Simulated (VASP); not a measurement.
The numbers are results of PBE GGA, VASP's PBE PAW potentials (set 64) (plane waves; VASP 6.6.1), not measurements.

VASP ran on this input.

File KPOINTS:
```
Automatic mesh
0
Gamma
5 5 3
0 0 0
```

POSCAR:
```
CdSe
1
    2.1669120000    -3.7407250000     0.0000000000
    2.1669120000     3.7407250000     0.0000000000
    0.0000000000     0.0000000000     7.1879720000
Cd Se
2 2
Direct
  0.6666670000   0.3333330000   0.5000000000
  0.3333330000   0.6666670000   0.0000000000
  0.6666670000   0.3333330000   0.8760000000
  0.3423490000   0.6756830000   0.3760000000
```

### INCAR
```
! general
SYSTEM  = CdSe
PREC    = Accurate
ENCUT   = 400
LREAL   = .False.
LASPH   = .True.

! electronic loop
EDIFF   = 1E-6
NELM    = 100
ALGO    = Normal
LMAXMIX = 4

! smearing
ISMEAR  = -1
SIGMA   = 0.2

! functional
GGA     = PE

! ions
ISIF    = 2

! output
LWAVE   = .False.
LCHARG  = .False.
```

POTCAR, in this order: Cd Se (PBE.64 set). Program: vasp_std.

Output of the run:

File OSZICAR:
```
       N       E                     dE             d eps       ncg     rms          rms(c)
DAV:   1     0.209551514437E+03    0.20955E+03   -0.15053E+04  1672   0.120E+03
DAV:   2    -0.736605650872E+00   -0.21029E+03   -0.20613E+03  1888   0.319E+02
DAV:   3    -0.116379816278E+02   -0.10901E+02   -0.10867E+02  2002   0.735E+01
DAV:   4    -0.117241657339E+02   -0.86184E-01   -0.86166E-01  1830   0.638E+00
DAV:   5    -0.117249062172E+02   -0.74048E-03   -0.74047E-03  2002   0.542E-01    0.862E+00
DAV:   6    -0.109911770177E+02    0.73373E+00   -0.16650E+00  1980   0.126E+01    0.673E+00
DAV:   7    -0.109598260495E+02    0.31351E-01   -0.59806E-01  1912   0.425E+00    0.259E+00
DAV:   8    -0.109576307822E+02    0.21953E-02   -0.67809E-02  1726   0.284E+00    0.374E-01
DAV:   9    -0.109574791673E+02    0.15161E-03   -0.10051E-02  1864   0.127E+00    0.122E-01
DAV:  10    -0.109575890673E+02   -0.10990E-03   -0.10299E-03  1834   0.390E-01    0.761E-02
DAV:  11    -0.109577062485E+02   -0.11718E-03   -0.28714E-04  1864   0.115E-01    0.220E-02
DAV:  12    -0.109576841192E+02    0.22129E-04   -0.12384E-04  2058   0.116E-01    0.830E-03
DAV:  13    -0.109576872067E+02   -0.30875E-05   -0.16758E-05  1720   0.294E-02    0.750E-03
DAV:  14    -0.109576870338E+02    0.17283E-06   -0.10622E-06  1480   0.575E-03
   1 F= -.10957687E+02 E0= -.10948156E+02  d E =-.190621E-01
```

### OUTCAR
```
------------------------ aborting loop because EDIFF is reached ----------------------------------------
  FORCE on cell =-STRESS in cart. coord.  units (eV):
  Direction    XX          YY          ZZ          XY          YZ          ZX
  --------------------------------------------------------------------------------------
  Total        1.0399143      1.1878590     -0.0223279      0.2486597      0.0096366      0.1432342
  in kB       14.2979805     16.3321006     -0.3069900      3.4188696      0.1324961      1.9693538
  external PRESSURE =      10.1076970 kB  Pullay stress =       0.0000000 kB
  volume of cell :      116.53
      direct lattice vectors                 reciprocal lattice vectors
     2.166912000 -3.740725000  0.000000000     0.230743104 -0.133663929  0.000000000
     2.166912000  3.740725000  0.000000000     0.230743104  0.133663929  0.000000000
     0.000000000  0.000000000  7.187972000     0.000000000  0.000000000  0.139121299
  FREE ENERGIE OF THE ION-ELECTRON SYSTEM (eV)
  ---------------------------------------------------
  free  energy   TOTEN  =       -10.9576870338 eV

  energy  without entropy=      -10.9386249731  energy(sigma->0) =      -10.94815600
```
(Selected blocks of OUTCAR.)

### OUTCAR
```
 val. band max:        1.2630658113   @ k =   0.0000   0.0000   0.0000

 cond. band min:       2.6302878823   @ k =   0.0000   0.0000   0.3333


 Fermi energy:         1.2714560185

 k-point     1 :       0.0000    0.0000    0.0000
  band No.  band energies     occupation
      1     -11.7364      2.00000
      2     -11.4043      2.00000
      3      -7.1537      2.00000
      4      -7.1392      2.00000
      5      -7.1302      2.00000
      6      -7.0923      2.00000
      7      -7.0805      2.00000
      8      -6.8350      2.00000
      9      -6.8345      2.00000
     10      -6.7830      2.00000
     11      -6.7815      2.00000
     12      -6.5493      2.00000
     13      -3.4955      2.00000
     14      -0.0087      1.99668
     15       0.0428      1.99571
     16       0.5946      1.93442
     17       0.6844      1.89914
     18       0.7000      1.89139
     19       1.2631      1.02097
     20       2.9188      0.00053
     21       6.5882      0.00000
     22       6.6172      0.00000

 k-point     2 :       0.2000    0.0000    0.0000
  band No.  band energies     occupation
      1     -11.6292      2.00000
      2     -11.3535      2.00000
      3      -7.1178      2.00000
      4      -7.1051      2.00000
      5      -7.0497      2.00000
      6      -7.0409      2.00000
      7      -7.0182      2.00000
      8      -6.8531      2.00000
      9      -6.8317      2.00000
     10      -6.8099      2.00000
     11      -6.7758      2.00000
     12      -6.4862      2.00000
     13      -3.2864      2.00000
     14      -1.2955      1.99999
     15      -0.9724      1.99997
     16      -0.4016      1.99953
     17       0.3483      1.98040
     18       0.4280      1.97096
     19       2.8075      0.00092
     20       4.0448      0.00000
     21       5.8361      0.00000
     22       6.6842      0.00000

 k-point     3 :       0.0000    0.2000    0.0000
  band No.  band energies     occupation
      1     -11.6273      2.00000
...
```

The compound is CdSe in the wurtzite structure. The cell was not relaxed at this level and is slightly strained off the hexagonal shape, and one Se atom is displaced from its ideal site. The band edges printed in OUTCAR are mislabelled by the wide Fermi–Dirac smearing: the 36 valence electrons fill 18 bands, so the valence band ends at 0.7000 eV (band 18 at Γ), and the "val. band max" at 1.2631 eV is the conduction band minimum (band 19 at Γ), which the smearing half fills. CdSe is no metal here, and the difference of the two printed edges is not its gap. The k-mesh is coarse (spacing up to 0.34 per Å, 2π included), so the numbers may not be converged in it. The run is one of a series of settings (ISMEAR = -1, SIGMA = 0.2 against the base run), some of them coarse on purpose.
